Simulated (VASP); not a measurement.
Write the native input for VASP 6.6.1 that does the following.

```
Task                   : single point
Functional             : PBE
Dispersion             : D3(BJ)
Potentials or basis    : VASP PAW PBE potentials, release 64 (Hf_pv, Te)
Cutoff                 : 520 eV
k mesh                 : 12 × 12 × 1
Occupations            : gaussian, width 0.01 eV
Spin                   : no spin polarisation
Dipole correction      : yes
Further INCAR settings : ALGO = Fast; EDIFF = 1e-06; NBANDS = 18
```

The structure of HfTe2 lies in POSCAR:

```
HfTe2
1.0
    3.8653399216      0.0000000000      0.0000000000
   -1.9326699608      3.3474825664      0.0000000000
    0.0000000000      0.0000000000     32.0000000000
Hf Te
1 2
Direct
    0.0000000000      0.0000000000      0.5000000000
    0.3333333333      0.6666666667      0.5579548331
    0.3333333333      0.6666666667      0.4420451669
```

The cell was built by a generator and needn't be a form met in nature.

The input as run:

INCAR

```
SYSTEM = HfTe2
PREC = Accurate ; ENCUT = 520
EDIFF = 1E-6 ; ISMEAR = 0
SIGMA = 0.01 ; LREAL = .FALSE.
LASPH = .TRUE. ; NELM = 100
ALGO = Fast ; ISIF = 2
LWAVE = .FALSE. ; LCHARG = .TRUE.
LDIPOL = .TRUE. ; IDIPOL = 3
DIPOL = 0.5 0.5 0.500 ; GGA = PE
IVDW = 12 ; LELF = .TRUE.
LVHAR = .TRUE. ; LVACPOTAV = .TRUE.
NBANDS = 18
```

KPOINTS

```
regular mesh
0
G
  12 12 1
  0 0 0
```

Potentials or basis: VASP PAW PBE potentials, release 64 (Hf_pv, Te).

Command:

```console
$ cat potpaw_PBE.64/Hf_pv/POTCAR potpaw_PBE.64/Te/POTCAR > POTCAR
$ mpirun -np 1 vasp_std > vasp.out
```

Results of the run:

```
Largest force                          : 0.013 eV/Å
Band gap on the k mesh                 : 0.25 eV, indirect (least direct gap 0.67 eV)
Dispersion energy per atom             : -0.305 eV
Ionisation potential of the upper face : 5.40 eV
```

Caveat: spin-orbit coupling is left out, which moves the levels of the heavy elements.

Run time: 3.3 min on 1 thread of Intel(R) Xeon(R) Platinum 8259CL CPU @ 2.50GHz (Skylake/Cascade Lake) (shared host), peak memory 0.59 GiB.
